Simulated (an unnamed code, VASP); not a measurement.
**Ba2SeS: VASP beside the unnamed code**

Wanted: the spread between two codes on one cell, functional and k mesh. The cell is generated by rule, not measured, and may not be a known phase. The cell is taken from a series of runs on this material, whose earlier steps may have relaxed, scaled, displaced or heated it; both programs get it as it stands.

Main program and level: unnamed code; plane waves, with VASP 6.6.1 beside it; HSE06.

The structure was built from a prototype and need not be the compound's stable phase.

## Step 1: Starting point

The structure is tetragonal, space group P4/mmm (No. 123). Conventional cell: a = 4.512 Å, b = 4.512 Å, c = 6.380 Å, α = 90.00°, β = 90.00°, γ = 90.00°. Nearest to Ba lie 2 Se at 3.19 Å and 4 S at 3.19 Å. Ba has 2 S at 3.19 Å and 4 Se at 3.19 Å nearest. S has 6 Ba at 3.19 Å nearest. Nearest to Se lie 6 Ba at 3.19 Å. It derives from BaS. Farther neighbours and most contacts between anions are not listed.

## Step 2: VASP: single point, HSE06

A single point takes one fixed geometry, so differences don't come from the geometry; what else differs is listed under the comparison.

Lines of VASP's logs that name or quote its potential files are left out.

The run reads the wave functions of an earlier VASP run, which isn't shown here.

The input, INCAR:

```
SYSTEM = Ba2SeS
PREC = Accurate
ENCUT = 400
EDIFF = 1E-06
NELM = 100
ISMEAR = 0
SIGMA = 0.01
LREAL = .FALSE.
ALGO = Normal
LHFCALC = .TRUE.
AEXX = 0.25
GGA = PE
HFSCREEN = 0.208
LASPH = .TRUE.
NBANDS = 22
PRECFOCK = Fast
LORBIT = 11
LWAVE = .FALSE.
LCHARG = .FALSE.
KPAR = 4
NCORE = 2
ISIF = 2
```

The input, POSCAR:

```
Ba2SeS
1.0
    4.5123224740      0.0000000000      0.0000000000
    0.0000000000      4.5123224740      0.0000000000
    0.0000000000      0.0000000000      6.3804265342
Ba S Se
2 1 1
Direct
    0.0000000000      0.0000000000      0.2499700285
    0.5000000000      0.5000000000      0.7499330563
    0.5000000000      0.5000000000      0.2500501787
    0.0000000000      0.0000000000      0.7500467364
```

The input, KPOINTS:

```
Automatic mesh
0
Gamma
4 4 2
0 0 0
```

Potentials, in the order of the species: Ba_sv, S and Se (PBE family, release 64).

Launch:

```sh
$ mpirun -np 8 vasp_std
```

Numbers of over 12 decimals in the logs are rounded to 6 here.

Output:

```text
[banner, memory and clock lines left out]
running    8 mpi-ranks, on    1 nodes
 distrk:  each k-point on    2 cores,    4 groups
 distr:  one band on    2 cores,    1 groups

 POSCAR found type information on POSCAR BaS Se
 POSCAR found :  3 types and       4 ions
 LDA part: xc-table for (Slater+PW92), standard interpolation
 found WAVECAR, reading the header
 POSCAR, INCAR and KPOINTS ok, starting setup
 FFT: planning ... GRIDC
 FFT: planning ... GRID_SOFT
 FFT: planning ... GRID
 reading WAVECAR
 the WAVECAR file was read successfully
 initial charge from wavefunction
 entering main loop
       N       E                     dE             d eps       ncg     rms          rms(c)
DAV:   1    -0.220585565400E+02   -0.22059E+02   -0.53159E-01   540   0.490E+00    0.212E+00
DAV:   2    -0.220659625083E+02   -0.74060E-02   -0.38071E-02   700   0.999E-01    0.127E+00
DAV:   3    -0.220635962034E+02    0.23663E-02   -0.28513E-03   624   0.328E-01    0.748E-01
DAV:   4    -0.220630797250E+02    0.51648E-03   -0.15415E-03   624   0.199E-01    0.466E-01
DAV:   5    -0.220629837476E+02    0.95977E-04   -0.28278E-04   728   0.812E-02    0.289E-01
DAV:   6    -0.220629396845E+02    0.44063E-04   -0.34001E-05   704   0.346E-02    0.162E-01
DAV:   7    -0.220629251096E+02    0.14575E-04   -0.10587E-05   644   0.192E-02    0.857E-02
DAV:   8    -0.220629211236E+02    0.39860E-05   -0.35503E-06   620   0.118E-02    0.438E-02
DAV:   9    -0.220629201980E+02    0.92560E-06   -0.12132E-06   454   0.742E-03
   1 F= -.22062920E+02 E0= -.22062920E+02  d E =-.273662E-27
```

Parts of OUTCAR (step 2):

```text
ion  position               nearest neighbor table
   1  0.000  0.000  0.250-   4 3.19   3 3.19   3 3.19   3 3.19   3 3.19   4 3.19   2 4.51   2 4.51
                             2 4.51   2 4.51   2 4.51   2 4.51   2 4.51   2 4.51
   2  0.500  0.500  0.750-   3 3.19   4 3.19   4 3.19   4 3.19   4 3.19   3 3.19   1 4.51   1 4.51
                             1 4.51   1 4.51   1 4.51   1 4.51   1 4.51   1 4.51
   3  0.500  0.500  0.250-   2 3.19   1 3.19   1 3.19   1 3.19   1 3.19   2 3.19
   4  0.000  0.000  0.750-   1 3.19   2 3.19   2 3.19   2 3.19   2 3.19   1 3.19

  LATTYP: Found a simple tetragonal cell.
 ALAT       =     4.5123224740
 C/A-ratio  =     1.4140005664

 Subroutine GETGRP returns: Found  8 space group operations
 (whereof  8 operations were pure point group operations)

The static configuration has the point symmetry C_4v.

 Found     12 irreducible k-points:

   k-points           NKPTS =     12   k-points in BZ     NKDIM =     32   number of bands    NBANDS=     22

   dimension x,y,z NGX =    30 NGY =   30 NGZ =   42
   dimension x,y,z NGXF=    60 NGYF=   60 NGZF=   84

   ENCUT  =  400.0 eV  29.40 Ry    5.42 a.u.   7.36  7.36 10.40*2*pi/ulx,y,z

   NELECT =      32.0000    total number of electrons

 k-points in reciprocal lattice and weights: Automatic mesh
   0.00000000  0.00000000  0.00000000       0.031
   0.25000000  0.00000000  0.00000000       0.125
   0.50000000  0.00000000  0.00000000       0.062
   0.25000000  0.25000000  0.00000000       0.125
   0.50000000  0.25000000  0.00000000       0.125
   0.50000000  0.50000000  0.00000000       0.031
   0.00000000  0.00000000  0.50000000       0.031
   0.25000000  0.00000000  0.50000000       0.125
   0.50000000  0.00000000  0.50000000       0.062
   0.25000000  0.25000000  0.50000000       0.125
   0.50000000  0.25000000  0.50000000       0.125
   0.50000000  0.50000000  0.50000000       0.031

  exchange ACFDT corr.  =         0.00000000  see jH, gK, PRB 81, 115126

 average (electrostatic) potential at core
       1 -33.1104       2 -33.0776       3 -83.9065       4 -50.6992

 E-fermi :   1.1125

 k-point     1 :       0.0000    0.0000    0.0000
  band No.  band energies     occupation
    ...
     12       0.7951      2.00000
     13       0.7951      2.00000
     14       0.9933      2.00000
     15       1.0379      2.00000
     16       1.0379      2.00000
     17       3.7443      0.00000
     18       5.5207      0.00000
     19       5.6831      0.00000
     20       5.6831      0.00000
     21       5.6984      0.00000
    ...

 k-point     2 :       0.2500    0.0000    0.0000
  band No.  band energies     occupation
    ...
     12      -0.0782      2.00000
     13       0.2676      2.00000
     14       0.3099      2.00000
     15       0.3321      2.00000
     16       0.7835      2.00000
     17       5.0562      0.00000
     18       5.6799      0.00000
     19       6.0957      0.00000
     20       6.4377      0.00000
     21       6.8231      0.00000
    ...

 k-point     3 :       0.5000    0.0000    0.0000
  band No.  band energies     occupation
    ...
     12      -0.7877      2.00000
     13      -0.2143      2.00000
     14      -0.1660      2.00000
     15       0.4096      2.00000
     16       0.4606      2.00000
     17       6.3034      0.00000
     18       6.5820      0.00000
     19       7.2394      0.00000
     20       7.2867      0.00000
     21       7.2957      0.00000
    ...

  Total        3.0283435      3.0283435      3.8717296      0.0000000      0.0000000      0.0000000
  in kB       37.3478627     37.3478627     47.7491480      0.0000000      0.0000000      0.0000000
  external PRESSURE =      40.8149578 kB  Pullay stress =       0.0000000 kB

  energy-cutoff  :      400.00
  volume of cell :      129.91
      direct lattice vectors                 reciprocal lattice vectors
     4.512322474  0.000000000  0.000000000     0.221615367  0.000000000  0.000000000
     0.000000000  4.512322474  0.000000000     0.000000000  0.221615367  0.000000000
     0.000000000  0.000000000  6.380426534     0.000000000  0.000000000  0.156729334

 POSITION                                       TOTAL-FORCE (eV/Angst)
 -----------------------------------------------------------------------------------
      0.00000      0.00000      1.59492         0.000000      0.000000      0.001527
      2.25616      2.25616      4.78489        -0.000000     -0.000000      0.001676
      2.25616      2.25616      1.59543         0.000000     -0.000000     -0.001504
      0.00000      0.00000      4.78562        -0.000000     -0.000000     -0.001699
 -----------------------------------------------------------------------------------
    total drift:                               -0.000000      0.000000     -0.000034

  FREE ENERGIE OF THE ION-ELECTRON SYSTEM (eV)
  ---------------------------------------------------
  free  energy   TOTEN  =       -22.0629201980 eV

  energy  without entropy=      -22.0629201980  energy(sigma->0) =      -22.06292020

 total charge
# of ion       s       p       d       tot
------------------------------------------
    1        2.009   5.631   0.259   7.899
    2        2.011   5.631   0.278   7.921
    3        1.313   2.452   0.000   3.765
    4        1.447   2.552   0.004   4.003
--------------------------------------------------
tot          6.780  16.266   0.542  23.588

[... 3 further parts left out ...]
```

The k-mesh is coarse for exact exchange; levels may shift by about 0.1 eV on a finer one. Harder data sets than Ba_sv exist (the GW ones), and pressures, volumes and forces can shift noticeably with them.

## Step 3: unnamed code: single point, HSE06

The unnamed code runs on its PAW soft_1 files.

The same cell, functional and mesh now go to the unnamed code, which takes its cutoff from its data sets.

The input, input.yaml:

```yaml
crystal:
  lattice:
    - [4.512322474, 0.0, 0.0]
    - [0.0, 4.512322474, 0.0]
    - [0.0, 0.0, 6.3804265342]
  atoms:
    - { symbol: Ba, position: [0.0, 0.0, 0.2499700285] }
    - { symbol: S, position: [0.5, 0.5, 0.2500501787] }
    - { symbol: Ba, position: [0.5, 0.5, 0.7499330563] }
    - { symbol: Se, position: [0.0, 0.0, 0.7500467364] }
kpoints:
  mp_grid: { grid: [4, 4, 2] }
  band_path:
    path:
      - [0.0, 0.0, 0.0]
      - [0.0, 0.5, 0.0]
      - [0.5, 0.5, 0.0]
      - [0.0, 0.0, 0.5]
      - [0.0, 0.5, 0.5]
      - [0.5, 0.5, 0.5]
    npoints: 1
hamiltonian:
  xc: hse06
  pseudopotentials: { kind: paw, paw: { folder: soft_1 } }
scf:
  occupations: { method: fixed }
  n_extra_bands: 5
output:
  eigenvalues: true
```

Launch:

```sh
$ dft run input.yaml --threads 4 --pin off --max-ram 17510MiB --backend cpu --events-out ev --progress --plain --runs-dir out
```

Output:

```text
scf.n_extra_bands = 5 over 21 filled bands (N_el = 42.0): the run solves 26 bands
Engine: dft, aarch64-unknown-linux-gnu
Pseudopotentials: kind: paw
Pseudopotential: Ba, paw, valence charge 10, recommended cutoff 420 eV (normal), soft_1/Ba.paw
Pseudopotential: S, paw, valence charge 6, recommended cutoff 420 eV (normal), soft_1/S.paw
Pseudopotential: Se, paw, valence charge 16, recommended cutoff 420 eV (normal), soft_1/Se.paw
Functional definition: HSE06
  parameter a = 0.25
  parameter omega = 0.11/bohr
  exchange = pbe_x - a*pbe_x_sr(omega) + a*exact_x_sr(omega)
  correlation = pbe_c
davidson cushion auto → on  (no smearing: the cushion is to keep the highest requested band from converging to the state above it; pin scf.eigensolver.cushion to override)
Crystal: 4 atoms, lattice volume = 129.912 Å³
Basis set: ecut = 420 eV, 2509 PW (Γ)
Bands: 26, of which v1, the nominal top of the filled ones, is band 21 counted from 1 (20 counted from 0)
Symmetry: 8 space group operations
Space group: P4mm (ITA 99), of the structure as read, at distance tolerance 5.1e-5 Å
k-points: 12 of 32
Non-local potential: Ba, projectors of the file, l = 0: 3, l = 1: 2, l = 2: 2, l = 3: 2
Non-local potential: S, projectors of the file, l = 0: 2, l = 1: 2, l = 2: 1
Non-local potential: Se, projectors of the file, l = 0: 2, l = 1: 2, l = 2: 3, l = 3: 1
PAW form: soft (Blöchl's): semilocal exchange-correlation on the pseudo side does not see the compensation charge
PAW frozen core: Ba, regenerated for the run's functional, and the local potential with it (the file was generated under x = pbe(κ = 0.804, μ = 0.219515), c = pbe(β = 0.066725))
PAW frozen core: S, regenerated for the run's functional, and the local potential with it (the file was generated under x = pbe(κ = 0.804, μ = 0.219515), c = pbe(β = 0.066725))
PAW frozen core: Se, regenerated for the run's functional, and the local potential with it (the file was generated under x = pbe(κ = 0.804, μ = 0.219515), c = pbe(β = 0.066725))
PAW one-centre angular grid: Ba, 194 points (default); XC on 64 Gauss nodes
PAW one-centre angular grid: S, 110 points (default); XC on 64 Gauss nodes
PAW one-centre angular grid: Se, 590 points (default); XC on 64 Gauss nodes
Initial density: superposition of atomic densities (chi_scale 0.1, normalization cell, long waves kept (reshape's long-wave potential 0.01 eV rms))
Initial wavefunctions: pseudopotential atomic-orbital guess
Functional: x = pbe(κ = 0.804, μ = 0.219515), c = pbe(β = 0.066725), warm-up for x = pbe(κ = 0.804, μ = 0.219515) + 0.25 (exact − pbe) at short range (hse, ω = 0.207870 Å⁻¹), c = pbe(β = 0.066725); HSE06 as pw.x's `hse` composes it (authors' and Libxc's form: `xc: wpbeh`)
SCF iter   1: F=—  HF=-18280.269179 eV  |F-HF|=—  |Δ(HF+E_count)|=         —  Δρ=4.28e-2  dr2=4.68e0  ethr=1.00e-1  ⟨swp⟩=8.4  Hψ=1074  notcnv=0
preconditioner: auto → none  [insulator: Δε(μ)=0.352 eV  Ē_g=11.372 eV  n_scr=28 (ndim 8)  ℏωp=17.2 eV  f_vac=0.000]
SCF iter   2: F=—  HF=-18278.908500 eV  |F-HF|=—  |Δ(HF+E_count)|=    1.36e0  Δρ=2.04e-2  dr2=7.61e-1  ethr=1.11e-2  ⟨swp⟩=5.4  Hψ=894  notcnv=0  defer=6
SCF iter   3: F=—  HF=-18278.714241 eV  |F-HF|=—  |Δ(HF+E_count)|=   1.94e-1  Δρ=9.29e-3  dr2=9.81e-2  ethr=1.81e-3  ⟨swp⟩=4.2  Hψ=859  notcnv=0  defer=10
iter 4 solved again at ethr=1.40e-5 eV; its pass at ethr=2.33e-4 eV (dr2=5.88e-3 eV) is discarded
SCF iter   4: F=—  HF=-18278.725707 eV  |F-HF|=—  |Δ(HF+E_count)|=   1.15e-2  Δρ=1.82e-3  dr2=5.93e-3  ethr=1.40e-5  ⟨swp⟩=5.6  Hψ=1746  notcnv=0  defer=8
SCF iter   5: F=—  HF=-18278.725620 eV  |F-HF|=—  |Δ(HF+E_count)|=   8.77e-5  Δρ=6.25e-4  dr2=1.17e-3  ethr=1.40e-5  ⟨swp⟩=4.4  Hψ=860  notcnv=0  defer=3
SCF iter   6: F=-18278.725557 eV  HF=-18278.725514 eV  |F-HF|=4.27e-5  |Δ(HF+E_count)|=   1.06e-4  Δρ=1.77e-4  dr2=3.58e-5  ethr=2.80e-6  ⟨swp⟩=3.8  Hψ=837  notcnv=0  defer=2
SCF 1 stopped early in 6 iterations: F = -18278.725557 eV  dr2 = 3.58e-5
  greatest PAW one-centre occupation: 1.000 electrons in one spin orbital (limit 2), on the Se atom at site 3 (counted from 0), in its partial waves of l = 2
Initial density: handed on by an earlier stage of this run
Initial wavefunctions: those handed on with the density
Functional: x = pbe(κ = 0.804, μ = 0.219515) + 0.25 (exact − pbe) at short range (hse, ω = 0.207870 Å⁻¹), c = pbe(β = 0.066725); HSE06 as pw.x's `hse` composes it (authors' and Libxc's form: `xc: wpbeh`)
Exchange kernel: α = 0.2500, screened, ω = 0.2079 Å⁻¹, Wigner–Seitz truncation, v(0) = 1026.7729 eV·Å³, q-mesh 4×4×2, nearest image of the exchange supercell L = 12.76 Å, pair-density grid 20×20×27, without the augmentation charges, whose exchange is taken in its separable form by FFT convolution over the k-point mesh (sized by the pseudopotential files, 32×32×45 at the most), smooth part of the exact exchange by density-matrix convolution
Frozen-core exchange: fock
SCF iter   1: F=—  HF=-18290.973803 eV  |F-HF|=—  |Δ(HF+E_count)|=         —  Δρ=2.80e-3  dr2=1.96e-2  ethr=8.53e-7  ⟨swp⟩=9.8  Hψ=1797  notcnv=0
preconditioner: auto → none  [insulator: Δε(μ)=2.843 eV  Ē_g=12.832 eV  n_scr=28 (ndim 8)  ℏωp=17.2 eV  f_vac=0.002]
SCF iter   2: F=—  HF=-18290.963599 eV  |F-HF|=—  |Δ(HF+E_count)|=   1.02e-2  Δρ=1.22e-3  dr2=1.97e-3  ethr=8.53e-7  ⟨swp⟩=5.7  Hψ=1386  notcnv=0  defer=5
SCF iter   3: F=—  HF=-18290.971852 eV  |F-HF|=—  |Δ(HF+E_count)|=   8.25e-3  Δρ=6.64e-4  dr2=6.44e-4  ethr=8.53e-7  ⟨swp⟩=5.0  Hψ=1121  notcnv=0  defer=4
SCF iter   4: F=—  HF=-18290.971691 eV  |F-HF|=—  |Δ(HF+E_count)|=   1.61e-4  Δρ=2.18e-4  dr2=4.92e-5  ethr=8.53e-7  ⟨swp⟩=3.3  Hψ=874  notcnv=0
SCF iter   5: F=—  HF=-18290.971692 eV  |F-HF|=—  |Δ(HF+E_count)|=   1.51e-6  Δρ=1.77e-5  dr2=2.03e-5  ethr=7.67e-8  ⟨swp⟩=3.0  Hψ=744  notcnv=0
SCF iter   6: F=—  HF=-18290.971879 eV  |F-HF|=—  |Δ(HF+E_count)|=   1.86e-4  Δρ=9.05e-5  dr2=2.19e-5  ethr=3.49e-9  ⟨swp⟩=6.0  Hψ=1344  notcnv=0  defer=6
SCF iter   7: F=-18290.971871 eV  HF=-18290.971872 eV  |F-HF|=1.23e-6  |Δ(HF+E_count)|=   6.70e-6  Δρ=2.15e-5  dr2=1.79e-6  ethr=3.49e-9  ⟨swp⟩=4.5  Hψ=1022  notcnv=0
SCF 2 stopped early in 7 iterations: F = -18290.971871 eV  dr2 = 1.79e-6
hybrid outer 1: dexx = +9.973e-3 eV, tail = 4.25e-5 eV
Exchange kernel: α = 0.2500, screened, ω = 0.2079 Å⁻¹, Wigner–Seitz truncation, v(0) = 1026.7729 eV·Å³, q-mesh 4×4×2, nearest image of the exchange supercell L = 12.76 Å, pair-density grid 20×20×27, without the augmentation charges, whose exchange is taken in its separable form by FFT convolution over the k-point mesh (sized by the pseudopotential files, 32×32×45 at the most), smooth part of the exact exchange by density-matrix convolution
Frozen-core exchange: fock
SCF iter   1: F=—  HF=-18290.972042 eV  |F-HF|=—  |Δ(HF+E_count)|=         —  Δρ=2.82e-5  dr2=3.70e-7  ethr=5.06e-7  ⟨swp⟩=3.6  Hψ=757  notcnv=0
preconditioner: auto → none  [insulator: Δε(μ)=2.802 eV  Ē_g=12.841 eV  n_scr=28 (ndim 8)  ℏωp=17.2 eV  f_vac=0.005]
SCF iter   2: F=—  HF=-18290.972043 eV  |F-HF|=—  |Δ(HF+E_count)|=   6.23e-7  Δρ=1.63e-5  dr2=1.86e-7  ethr=7.82e-10  ⟨swp⟩=5.5  Hψ=1257  notcnv=0
SCF iter   3: F=-18290.972043 eV  HF=-18290.972043 eV  |F-HF|=1.62e-8  |Δ(HF+E_count)|=   3.95e-8  Δρ=7.15e-6  dr2=6.94e-8  ethr=3.44e-10  ⟨swp⟩=3.0  Hψ=769  notcnv=0
SCF 3 converged in 3 iterations: F = -18290.972043 eV  dr2 = 6.94e-8
hybrid outer 2: dexx = +4.372e-7 eV, tail = 2.01e-7 eV, Δε = 1.68e-3 eV (about 1.75e-4 eV left of the loop's levels)
the search or the solves at the SCF's close seem to have found levels that the self-consistency loop had missed (the run counts 2). By its estimate they hold under 1e-12 electrons; where the run keeps them, the occupations were computed again with them
NSCF: frozen V_eff on 6 k-points
hybrid SCF converged: 2 outer / 10 inner (+6 warm-up), last move |dexx| = 4.37e-7 eV, tail = 2.01e-7 eV
Stability not checked: this state was not tested for a lower state beside it, because the functional holds exact exchange (a hybrid, or Hartree-Fock), whose exchange loop this test does not read (fock_operator; see scf.lower_state_search)
Free energy (F): -18290.972043 eV
Frozen-core exchange: fock
Harris-Foulkes:  -18290.972043 eV  (|F-HF|=1.62e-8)
Internal energy: -18290.972043 eV  (E = F + TS)
E sigma→0 (E₀):  -18290.972043 eV
Fermi energy:    6.024462 eV
--- Per-component energies (eV) ---
  E_band       = -548.188657
  E_kinetic    = 539.568476
  E_local      = -3895.809949  (includes V_loc(G=0)·N_el)
  E_nonlocal   = -136.187641
  E_hartree    = 1870.668309
  E_xc         = -460.606573
  E_vxc        = -349.261881  (∫ρ·V_xc dr)
  E_exx        = -118.011567  (= α·E_x^exact, valence–valence)
  E_paw        = -13134.376113  (= ΣΔE_a)
  E_vpaw       = -211.812413  (= ΣTr[D̂ρ^β])
  E_aug_tail   = -0.000377  (compensation charges beyond the density's cutoff)
  E_ewald      = -2954.755828
  E_core_change = -1.460782  (= ΣΔE_core)
  E_smearing   = -0.000000  (= −TS)
  E_closure    = -0.000000  (closes the sum)
  Σ components = -18290.972043   (vs F -18290.972043, Δ=0.00e0)
--- Band table (eV; the first three rows and the last of 12) ---
  k-point 0: bands = [... 17 lower, 5.8091, 5.9789, 6.0245, 6.0245, 8.8264, 10.5974, 10.7658, 10.7658, ... 1 higher]
  k-point 1: bands = [... 17 lower, 5.7456, 5.7456, 5.8785, 5.8785, 9.4386, 9.7036, 11.7324, 11.7372, ... 1 higher]
  k-point 2: bands = [... 17 lower, 5.3066, 5.3591, 5.3693, 5.7937, 10.0946, 10.7063, 11.1580, 11.5085, ... 1 higher]
  k-point 11: bands = [... 17 lower, 5.4235, 5.4235, 5.4703, 5.4703, 11.0623, 11.0623, 11.3002, 11.3002, ... 1 higher]
```

Run time: 35 s. Hardware: 4 threads of Arm Neoverse V1, shared host; peak memory 1.9 GiB.

Reading the cycles: dr2 is the Hartree energy of the density residual (eV), the measure of convergence; HF is the Harris–Foulkes estimate of the energy, which meets the free energy F at convergence.

## Step 4: Side by side

Known differences besides the potentials themselves: exact exchange at q = 0 is treated differently, which shows on coarse meshes; VASP keeps PBE cores, the unnamed code makes them for the functional; fixed occupations in the unnamed code, narrow Gaussian smearing in VASP; the data sets hold 42 valence electrons in the unnamed code (on its PAW soft_1 files) and 32 in VASP; the cutoff is 420 eV in the unnamed code and 400 eV in VASP; VASP takes a coarser grid for exact exchange (PRECFOCK = Fast). Total energies have different zeros and are not compared.

Compared:

```
              quantity  unnamed  VASP  difference
gap on the k mesh (eV)   2.802  2.706      +0.095
```

A gap on the mesh is an upper bound, since the band edges may lie between its points.

## Step 5: Summary of results

```json
{
  "difference in gap on the k mesh (single point, HSE06)": "0.095 eV"
}
```

**Reading.** The difference in gap on the k mesh is 0.095 eV (single point, HSE06), beyond the 0.08 eV picked in this series as the mark of a large difference. The data sets hold unlike numbers of valence electrons (42 in the unnamed code and 32 in VASP), so part of the differences may come from the potentials. What causes the difference of the single point, HSE06 pair stays open here. Such differences can come from data sets, numerical settings and the points named under the comparisons, not from the functional's error against experiment.

[Lines on the potential files, build, host, timing and source positions are cut from VASP's logs without a mark.]

[Logs are printed without paths, hosts, clocks, repeated set-up lines and the standing remarks that a program may print on its own settings, such as how far it seeks lower states.]

[Hosts, paths, dates, database ids (printed as entryN), source tags and the programs' standing remarks are cut or masked in the printed files.]

[VASP runs that did not converge can be left out without a line of their own.]
